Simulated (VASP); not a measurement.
# Li5Pb3 (I4/mmm) in VASP: relaxation of volume and atoms at fixed shape with PBEsol

Aim: the relaxation of volume and atoms at fixed shape of Li5Pb3 with PBEsol.

Program: VASP 6.6.1. These are calculated values, not measurements. Logs are shortened: lines on timing, memory, paths and dates and some standing lists are left out, and cuts for length are marked.

## 1. The cell of the first run

Symmetry: I4/mmm, No. 139, tetragonal system. The conventional cell has a = 6.532 Å, b = 6.532 Å, c = 9.238 Å, α = 90.00°, β = 90.00°, γ = 90.00°. Within 4.3 Å of Pb (site symmetry 4/mmm) lie 4 Pb at 3.27 Å and 8 Li at 3.27 Å. Within 4.3 Å of Pb (site symmetry mmm) lie 2 Pb at 3.27 Å and 10 Li at 3.27 Å. Within 4.3 Å of Li (site symmetry 2/m) lie 6 Pb at 3.27 Å and 6 Li at 3.27 Å. Li (site symmetry 4/mmm) has 4 Pb at 3.27 Å and 8 Li at 3.27 Å within 4.3 Å.

## 2. Relaxation of volume and atoms at fixed shape, PBEsol

File INCAR:

```
SYSTEM = Li5Pb3
  PREC = Accurate
  ENCUT = 750
  EDIFF = 1E-7
  ISMEAR = 1
  SIGMA = 0.1
  LREAL = .False.
  LASPH = .True.
  NELM = 120
  ALGO = Normal
  ISIF = 8
  LWAVE = .False.
  LCHARG = .False.
  GGA = PS
  IBRION = 2
  NSW = 80
  EDIFFG = -0.02
  GGA_COMPAT = .False.
  NELMIN = 4
```

File KPOINTS:

```
regular mesh
0
Gamma
  5 5 5
  0 0 0
```

File POSCAR:

```
Li5Pb3
1.0
    0.0000000000      4.6187500000      4.6187500000
    4.6187500000      0.0000000000      4.6187500000
    4.6187500000      4.6187500000      0.0000000000
Pb Li
3 5
Direct
    0.0000000000      0.0000000000      0.0000000000
    0.0000000000      0.5000000000      0.0000000000
    0.5000000000      0.0000000000      0.5000000000
    0.0000000000      0.0000000000      0.5000000000
    0.0000000000      0.5000000000      0.5000000000
    0.5000000000      0.0000000000      0.0000000000
    0.5000000000      0.5000000000      0.0000000000
    0.5000000000      0.5000000000      0.5000000000
```

Potentials or basis: VASP PAW PBE potentials, release 64 (Pb_d, Li_sv).

Command:

```sh
cat potpaw_PBE.64/Pb_d/POTCAR potpaw_PBE.64/Li_sv/POTCAR > POTCAR
mpirun -np 1 vasp_std > vasp.out
```

OUTCAR:

```text
SYSTEM = Li5Pb3
   PREC = Accurate
   ENCUT = 750
   EDIFF = 1E-7
   ISMEAR = 1
   LREAL = .False.
   LASPH = .True.
   NELM = 120
   ISIF = 8
   GGA = PS
   IBRION = 2
   NSW = 80
   EDIFFG = -0.02
   NELMIN = 4

 ion  position               nearest neighbor table
   1  0.000  0.000  0.000-   2 3.27   4 3.27   6 3.27   3 3.27   4 3.27   5 3.27   2 3.27   5 3.27
                             7 3.27   3 3.27   6 3.27   7 3.27
   2  0.000  0.500  0.000-   1 3.27   5 3.27   7 3.27   4 3.27   5 3.27   8 3.27   1 3.27   4 3.27
                             6 3.27   6 3.27   7 3.27   8 3.27
   3  0.500  0.000  0.500-   4 3.27   6 3.27   8 3.27   1 3.27   6 3.27   7 3.27   5 3.27   7 3.27
                             8 3.27   1 3.27   4 3.27   5 3.27
   4  0.000  0.000  0.500-   1 3.27   3 3.27   1 3.27   2 3.27   2 3.27   3 3.27
   5  0.000  0.500  0.500-   2 3.27   1 3.27   2 3.27   1 3.27   3 3.27   3 3.27
   6  0.500  0.000  0.000-   1 3.27   3 3.27   3 3.27   2 3.27   1 3.27   2 3.27
   7  0.500  0.500  0.000-   2 3.27   3 3.27   1 3.27   3 3.27   1 3.27   2 3.27
   8  0.500  0.500  0.500-   3 3.27   2 3.27   3 3.27   2 3.27

  LATTYP: Found a face centered cubic cell.
 ALAT       =     9.2375000000

  Lattice vectors:

 A1 = (   0.0000000000,   4.6187500000,   4.6187500000)
 A2 = (   4.6187500000,   0.0000000000,   4.6187500000)
 A3 = (   4.6187500000,   4.6187500000,   0.0000000000)

Analysis of symmetry for initial positions (statically):
=====================================================================
 Subroutine PRICEL returns:
 Original cell was already a primitive cell.

 Routine SETGRP: Setting up the symmetry group for a
 face centered cubic supercell.

 Subroutine GETGRP returns: Found 16 space group operations
 (whereof 16 operations were pure point group operations)
 out of a pool of 48 trial point group operations.

The static configuration has the point symmetry D_4h.

Analysis of symmetry for dynamics (positions and initial velocities):
=====================================================================
 Subroutine PRICEL returns:
 Original cell was already a primitive cell.

 Routine SETGRP: Setting up the symmetry group for a
 face centered cubic supercell.

 Subroutine GETGRP returns: Found 16 space group operations
 (whereof 16 operations were pure point group operations)
 out of a pool of 48 trial point group operations.

The dynamic configuration has the point symmetry D_4h.

 Subroutine INISYM returns: Found 16 space group operations
 (whereof 16 operations are pure point group operations),
 and found     1 'primitive' translations

----------------------------------------------------------------------------------------

                                     Primitive cell

[... 83 lines left out ...]
   NGX,Y,Z   is equivalent  to a cutoff of  15.27, 15.27, 15.27 a.u.
   NGXF,Y,Z  is equivalent  to a cutoff of  30.54, 30.54, 30.54 a.u.
 SYSTEM =  Li5Pb3
   PREC   = accura    normal or accurate (medium, high low for compatibility)
   ISTART =      0    job   : 0-new  1-cont  2-samecut
   ICHARG =      2    charge: 1-file 2-atom 10-const
   ISPIN  =      1    spin polarized calculation?
   LNONCOLLINEAR =      F non collinear calculations
   LSORBIT =      F    spin-orbit coupling
   LASPH  =      T    aspherical Exc in radial PAW
   ENCUT  =  750.0 eV  55.12 Ry    7.42 a.u.  14.59 14.59 14.59*2*pi/ulx,y,z
   NELM   =    120;   NELMIN=  4; NELMDL= -5     # of ELM steps
   EDIFF  = 0.1E-06   stopping-criterion for ELM
   LREAL  =      F    real-space projection
   EDIFFG = -.2E-01   stopping-criterion for IOM
   NSW    =     80    number of steps for IOM
   IBRION =      2    ionic relax: 0-MD 1-quasi-New 2-CG
   NFREE  =      1    steps in history (QN), initial steepest desc. (CG)
   ISIF   =      8    stress and relaxation
   ISYM   =      2    0-nonsym 1-usesym 2-fastsym
   POTIM  = 0.5000    time-step for ionic-motion
   TEBEG  =    0.0;   TEEND  =   0.0 temperature during run
   PSTRESS=    0.0 pullay stress
   NELECT =      57.0000    total number of electrons
   NUPDOWN=      -1.0000    fix difference up-down
   EMIN   =  10.00;   EMAX   =-10.00  energy-range for DOS
   EFERMI =   0.00;   METHOD = LEGACY
   ISMEAR =     1;   SIGMA  =   0.10  broadening in eV -4-tet -1-fermi 0-gaus
   EFERMI_NEDOS =   21; number of points for ismear=-14 and -15
   IALGO  =     38    algorithm
   IMIX   =      4    mixing-type and parameters
     AMIX     =   0.40;   BMIX     =  1.00
     AMIX_MAG =   1.60;   BMIX_MAG =  1.00
  volume/ion in A,a.u.               =      24.63       166.23
  Fermi-wavevector in a.u.,A,eV,Ry     =   1.082676  2.045962 15.948588  1.172188
  Thomas-Fermi vector in A             =   2.218724
   LORBIT       =      0    0 simple, 1 ext, 2 COOP (PROOUT), +10 PAW based schemes
   GGA     = PS    functional components
   LHFCALC =     F    Hartree Fock is set to
   AEXX    =    0.0000 exact exchange contribution
   IVDW    =     0    specifies the selected vdW correction
   LEPSILON=     F    determine dielectric tensor
   LRPA    =     F    only Hartree local field effects (RPA)
 conjugate gradient relaxation of ions
 non-spin polarized calculation
 Methfessel and Paxton  Order N= 1 SIGMA  =   0.10
  energy-cutoff  :      750.00
  volume of cell :      197.06
 maximum number of plane-waves:      9257
 NGX is ok and might be reduce to    60
   NGX = 29   NGY = 29   NGZ = 29

--------------------------------------- Ionic step        1  -------------------------------------------

 number of electron      56.9999997 magnetization

 Free energy of the ion-electron system (eV)
  ---------------------------------------------------
  ext. energy  EPLUGINS =         0.00000000
  ---------------------------------------------------
  free energy    TOTEN  =       -23.39077946 eV

  energy without entropy =      -23.38719278  energy(sigma->0) =      -23.38958390

 E-fermi :   3.2491     XC(G=0):  -8.4703

 val. band max:        3.2390742475   @ k =  -0.2000   0.2000   0.0000
 cond. band min:       3.2665016369   @ k =  -0.4000   0.4000   0.0000
 fundamental gap:      0.0274273894
 Fermi energy:         3.2490787861

 k-point     1 :       0.0000    0.0000    0.0000
  band No.  band energies     occupation
      1     -42.8179      2.00000
      2     -42.7668      2.00000
      3     -42.7641      2.00000
      4     -42.7641      2.00000
      5     -42.7612      2.00000
      6     -13.5344      2.00000
[... 780 lines left out ...]
--------------------------------------- Ionic step        4  -------------------------------------------

 number of electron      56.9999998 magnetization

 Free energy of the ion-electron system (eV)
  ---------------------------------------------------
  ext. energy  EPLUGINS =         0.00000000
  ---------------------------------------------------
  free energy    TOTEN  =       -23.72840950 eV

  energy without entropy =      -23.72747432  energy(sigma->0) =      -23.72809778

 E-fermi :   4.2944     XC(G=0):  -9.0515

 val. band max:        4.2849518516   @ k =   0.4000   0.4000   0.0000
 cond. band min:       4.4034477808   @ k =   0.4000   0.0000   0.4000
 fundamental gap:      0.1184959292
 Fermi energy:         4.2943868852

 k-point     1 :       0.0000    0.0000    0.0000
  band No.  band energies     occupation
      1     -41.4724      2.00000
      2     -41.4661      2.00000
      3     -41.4661      2.00000
      4     -41.4607      2.00000
      5     -41.4185      2.00000
      6     -12.7972      2.00000
[... 690 lines left out ...]
  FREE ENERGIE OF THE ION-ELECTRON SYSTEM (eV)
  ---------------------------------------------------
  free  energy   TOTEN  =       -23.7284095033 eV

  energy  without entropy=      -23.7274743231  energy(sigma->0) =      -23.72809778

 reached required accuracy - stopping structural energy minimisation
```

OSZICAR:

```text
N       E                     dE             d eps       ncg     rms          rms(c)
DAV:   1     0.652214395640E+03    0.65221E+03   -0.31321E+04  1224   0.226E+03
DAV:   2     0.534745211239E+02   -0.59874E+03   -0.59143E+03  1224   0.574E+02
DAV:   3    -0.139856495119E+02   -0.67460E+02   -0.66754E+02  1810   0.192E+02
[... 44 lines left out ...]
DAV:   4    -0.237283903175E+02    0.35307E-03   -0.21769E-03  1540   0.294E-01    0.710E-02
DAV:   5    -0.237284121956E+02   -0.21878E-04   -0.50131E-04  1918   0.165E-01    0.226E-02
DAV:   6    -0.237284077493E+02    0.44463E-05   -0.61244E-05  1780   0.104E-01    0.801E-03
DAV:   7    -0.237284094424E+02   -0.16931E-05   -0.70987E-06  1902   0.217E-02    0.130E-03
DAV:   8    -0.237284095033E+02   -0.60892E-07   -0.68608E-07  1712   0.969E-03
   4 F= -.23728410E+02 E0= -.23728098E+02  d E =-.337630E+00
```

CONTCAR:

```text
Li5Pb3
   1.00000000000000
     0.0000000000000000    4.3873742345573747    4.3873742345573747
     4.3873742345573747    0.0000000000000000    4.3873742345573747
     4.3873742345573747    4.3873742345573747    0.0000000000000000
  Pb              Li
     3     5
Direct
     0.0000000000000000    0.0000000000000000    1.0000000000000000
     1.0000000000000000    0.5000000000000000    1.0000000000000000
     0.5000000000000000    1.0000000000000000    0.5000000000000000
     1.0000000000000000    0.0000000000000000    0.5000000000000000
     0.0000000000000000    0.5000000000000000    0.5000000000000000
     0.5000000000000000    0.0000000000000000    1.0000000000000000
     0.5000000000000000    0.5000000000000000    1.0000000000000000
     0.5000000000000000    0.5000000000000000    0.5000000000000000

  0.00000000E+00  0.00000000E+00  0.00000000E+00
  0.00000000E+00  0.00000000E+00  0.00000000E+00
  0.00000000E+00  0.00000000E+00  0.00000000E+00
  0.00000000E+00  0.00000000E+00  0.00000000E+00
  0.00000000E+00  0.00000000E+00  0.00000000E+00
  0.00000000E+00  0.00000000E+00  0.00000000E+00
  0.00000000E+00  0.00000000E+00  0.00000000E+00
  0.00000000E+00  0.00000000E+00  0.00000000E+00
```

Wall time 6.8 min (1 thread of Intel Xeon 6975P-C (Granite Rapids), shared host); peak memory 0.62 GiB.

Results:

```
Free energy                           : -23.7284 eV
Relaxed volume                        : 21.11 Å³/atom
Relaxed cell                          : a = 6.205 Å, b = 6.205 Å, c = 6.205 Å, α = 60.00°, β = 60.00°, γ = 60.00°
Space group after relaxing (to 0.1 Å) : I4/mmm (No. 139)
Energy gained by relaxing             : 42.2 meV/atom
Ionic steps                           : 4
Pressure after relaxing               : 0.0 GPa
Band gap on the k mesh                : zero (an odd number of electrons rules out a gap without spin polarisation)
```

Stress tensor (GPa, compression positive):
```
 1.07  0.00  0.00
 0.00 -2.05  0.00
 0.00  0.00  1.07
```

The path:
| step | energy change (eV) | largest force (eV/Å) | pressure (GPa) | volume (Å³) |
| --- | --- | --- | --- | --- |
| 1 | 0.0000 | 0.0000 | -3.36 | 197.06 |
| 2 | -0.2465 | 0.0000 | -2.02 | 182.69 |
| 3 | -0.3355 | 0.0000 | -0.35 | 171.10 |
| 4 | -0.3376 | 0.0000 | 0.03 | 168.91 |

Final structure:
```xyz
8
Lattice="0.0000 4.3874 4.3874 4.3874 0.0000 4.3874 4.3874 4.3874 0.0000" Properties=species:S:1:pos:R:3 pbc="T T T"
Pb    4.3874    4.3874    0.0000
Pb    6.5811    8.7747    6.5811
Pb    6.5811    4.3874    6.5811
Li    2.1937    6.5811    4.3874
Li    4.3874    2.1937    2.1937
Li    4.3874    6.5811    2.1937
Li    6.5811    6.5811    4.3874
Li    4.3874    4.3874    4.3874
```

Caveat: the PAW data sets were made with another functional, which shifts forces and pressure a little; spin-orbit coupling is left out, which moves the levels of the heavy elements.

The gap in the log of VASP goes by the Fermi energy; the results here count the filled bands.